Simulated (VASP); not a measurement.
A 63-atom supercell of BN (zinc blende) holds O on the N site with a neighbouring B vacancy in charge state -1. It is relaxed twice, with the total moment held at 1 and at 3 μB. Method: PBE GGA, VASP's PBE PAW potentials (set 64) (plane waves; VASP). Settings: PREC = Normal, LREAL = Auto, ISYM = 0, NELECT = 255.0, EDIFF = 1E-5, 400 eV cut-off, 1×1×1 Γ-centred mesh, Gaussian smearing of 0.050 eV, potentials B N O.

The cell is charged, with a uniform compensating background. The supercell is sampled at Γ alone, which is coarse: total energies, pressure and levels can be off, energies of defects by several tenths of an eV.

Task: Which spin state lies lower, and by how much?

Result: The state with 1 μB lies lower, by 2.95 eV.

The cell is a supercell with a defect, built from BN (zinc blende).
